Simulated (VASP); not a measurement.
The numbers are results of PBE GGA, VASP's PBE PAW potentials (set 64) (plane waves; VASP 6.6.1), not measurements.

A VASP calculation is set up with these files.

POSCAR:
```
TiAl
1
    2.8300000000     0.0000000000     0.0000000000
    0.0000000000     2.8300000000     0.0000000000
    0.0000000000     0.0000000000     4.0700000000
Ti Al
1 1
Direct
  0.0424028269   0.0176678445   0.0000000000
  0.5000000000   0.5000000000   0.5000000000
```

KPOINTS:
```
Automatic mesh
0
Gamma
10 10 7
0 0 0
```

INCAR:
```
# general
SYSTEM  = TiAl
PREC    = Accurate
ENCUT   = 400
LREAL   = .FALSE.
LASPH   = .TRUE.   # aspherical one-centre terms

# electronic loop
EDIFF   = 1E-6   # SCF stop (eV)
NELM    = 100   # most electronic steps
ALGO    = Normal   # blocked Davidson
LMAXMIX = 4   # l cut-off of mixed one-centre charges

# smearing
ISMEAR  = 1   # Methfessel-Paxton
SIGMA   = 0.1

# functional
GGA     = PE

# ions
IBRION  = 2   # conjugate gradients
NSW     = 40   # most ionic steps
ISIF    = 2
EDIFFG  = -0.01   # ionic stop

# output
LWAVE   = .FALSE.
LCHARG  = .FALSE.
```

POTCAR, in this order: Ti_sv Al (PBE.64 set). Program: vasp_std.

What VASP printed:

File OSZICAR:
```
       N       E                     dE             d eps       ncg     rms          rms(c)
DAV:   1     0.712984492826E+02    0.71298E+02   -0.62307E+03  4582   0.117E+03
DAV:   2    -0.842667099977E+01   -0.79725E+02   -0.77270E+02  4654   0.300E+02
DAV:   3    -0.137830948849E+02   -0.53564E+01   -0.51644E+01  7353   0.727E+01
DAV:   4    -0.139511550160E+02   -0.16806E+00   -0.16693E+00  5702   0.119E+01
DAV:   5    -0.139589682905E+02   -0.78133E-02   -0.78100E-02  6755   0.230E+00    0.965E+00
DAV:   6    -0.125219394544E+02    0.14370E+01   -0.13113E+01  5610   0.386E+01    0.341E+00
DAV:   7    -0.123638628964E+02    0.15808E+00   -0.12908E+00  5261   0.119E+01    0.189E+00
DAV:   8    -0.123510316884E+02    0.12831E-01   -0.16442E-01  5236   0.439E+00    0.527E-01
DAV:   9    -0.123479461180E+02    0.30856E-02   -0.21453E-02  5204   0.192E+00    0.236E-01
DAV:  10    -0.123483385759E+02   -0.39246E-03   -0.14481E-03  6361   0.432E-01    0.554E-02
DAV:  11    -0.123482876497E+02    0.50926E-04   -0.24673E-04  5215   0.178E-01    0.381E-02
DAV:  12    -0.123482925264E+02   -0.48767E-05   -0.22127E-05  5955   0.571E-02    0.929E-03
DAV:  13    -0.123482922647E+02    0.26176E-06   -0.10229E-06  3905   0.896E-03
   1 F= -.12348292E+02 E0= -.12347482E+02  d E =-.123483E+02
       N       E                     dE             d eps       ncg     rms          rms(c)
DAV:   1    -0.123527656213E+02   -0.44731E-02   -0.29353E+00  6293   0.491E+01    0.313E-01
DAV:   2    -0.123725531417E+02   -0.19788E-01   -0.20788E-01  4582   0.550E+00    0.138E-01
DAV:   3    -0.123728342782E+02   -0.28114E-03   -0.28666E-03  6093   0.607E-01    0.819E-02
DAV:   4    -0.123728604920E+02   -0.26214E-04   -0.12747E-04  5268   0.150E-01    0.522E-03
DAV:   5    -0.123728608690E+02   -0.37696E-06   -0.75732E-06  5694   0.387E-02
   2 F= -.12372861E+02 E0= -.12372026E+02  d E =-.245686E-01
       N       E                     dE             d eps       ncg     rms          rms(c)
DAV:   1    -0.123466848618E+02    0.26176E-01   -0.56078E+00  6287   0.674E+01    0.434E-01
DAV:   2    -0.123846512541E+02   -0.37966E-01   -0.39828E-01  4582   0.762E+00    0.190E-01
DAV:   3    -0.123851991599E+02   -0.54791E-03   -0.55829E-03  6122   0.843E-01    0.113E-01
DAV:   4    -0.123852507170E+02   -0.51557E-04   -0.24374E-04  5222   0.202E-01    0.735E-03
DAV:   5    -0.123852514538E+02   -0.73680E-06   -0.13963E-05  5834   0.518E-02    0.388E-03
DAV:   6    -0.123852515059E+02   -0.52114E-07   -0.83421E-07  3307   0.159E-02
   3 F= -.12385252E+02 E0= -.12384408E+02  d E =-.369592E-01
```

OUTCAR:
```
------------------------ aborting loop because EDIFF is reached ----------------------------------------
  FORCE on cell =-STRESS in cart. coord.  units (eV):
  Direction    XX          YY          ZZ          XY          YZ          ZX
  --------------------------------------------------------------------------------------
  Total       -0.2020491     -0.2019814     -0.0558743      0.0000485      0.0000000      0.0000000
  in kB       -9.9311662     -9.9278362     -2.7463448      0.0023815      0.0000000      0.0000000
  external PRESSURE =      -7.5351157 kB  Pullay stress =       0.0000000 kB
  volume of cell :       32.60
      direct lattice vectors                 reciprocal lattice vectors
     2.830000000  0.000000000  0.000000000     0.353356890  0.000000000  0.000000000
     0.000000000  2.830000000  0.000000000     0.000000000  0.353356890  0.000000000
     0.000000000  0.000000000  4.070000000     0.000000000  0.000000000  0.245700246
 POSITION                                       TOTAL-FORCE (eV/Angst)
 -----------------------------------------------------------------------------------
      0.06000      0.02446      0.00000         0.000314      0.004506      0.000000
      1.47500      1.44054      2.03500        -0.000314     -0.004506      0.000000
 -----------------------------------------------------------------------------------
    total drift:                                0.000547     -0.000603     -0.000001
  FREE ENERGIE OF THE ION-ELECTRON SYSTEM (eV)
  ---------------------------------------------------
  free  energy   TOTEN  =       -12.3852515059 eV

  energy  without entropy=      -12.3827216009  energy(sigma->0) =      -12.38440820

 reached required accuracy - stopping structural energy minimisation
```
(Selected blocks of OUTCAR.)

File CONTCAR:
```
TiAl
   1.00000000000000
     2.8300000000000001    0.0000000000000000    0.0000000000000000
     0.0000000000000000    2.8300000000000001    0.0000000000000000
     0.0000000000000000    0.0000000000000000    4.0700000000000003
  Ti              Al
     1     1
Direct
     0.0212025496886533    0.0086416648477528    0.0000000000000000
     0.5212002772113487    0.5090261796522437    0.5000000000000000
```

OUTCAR:
```
 val. band max:        8.2723335045   @ k =   0.4000   0.4000   0.0000

 cond. band min:       8.2810576721   @ k =   0.0000   0.0000   0.1429


 Fermi energy:         8.2743399254

 k-point     1 :       0.0000    0.0000    0.0000
  band No.  band energies     occupation
      1     -48.3542      2.00000
      2     -24.7624      2.00000
      3     -24.3172      2.00000
      4     -24.3172      2.00000
      5      -0.7323      2.00000
      6       6.4338      2.00000
      7       7.4484      2.00000
      8       7.9292      2.00001
      9      10.4159      0.00000
     10      10.4159      0.00000
     11      11.5552      0.00000

 k-point     2 :       0.1000    0.0000    0.0000
  band No.  band energies     occupation
      1     -48.3490      2.00000
      2     -24.7571      2.00000
      3     -24.3627      2.00000
      4     -24.3133      2.00000
      5      -0.5370      2.00000
      6       6.5895      2.00000
      7       7.5162      2.00000
      8       7.7618      2.00000
      9      10.4481      0.00000
     10      10.6308      0.00000
     11      11.3684      0.00000

 k-point     3 :       0.0000    0.1000    0.0000
  band No.  band energies     occupation
      1     -48.3490      2.00000
      2     -24.7571      2.00000
      3     -24.3627      2.00000
      4     -24.3133      2.00000
      5      -0.5370      2.00000
      6       6.5895      2.00000
      7       7.5162      2.00000
      8       7.7618      2.00000
      9      10.4481      0.00000
     10      10.6308      0.00000
     11      11.3684      0.00000

 k-point     4 :       0.2000    0.0000    0.0000
  band No.  band energies     occupation
      1     -48.3349      2.00000
      2     -24.7431      2.00000
      3     -24.4805      2.00000
      4     -24.3031      2.00000
      5       0.0395      2.00000
      6       6.9730      2.00000
      7       7.3842      2.00000
      8       7.5683      2.00000
      9      10.5338      0.00000
...
```

The compound is TiAl in the L1_0 structure. In the starting cell atoms are displaced from their ideal sites. This run relaxes the ions in a fixed cell. Symmetry was kept, so distortions that lower it aren't found. The electron count is odd and the run is not spin-polarised, which forces a metal.
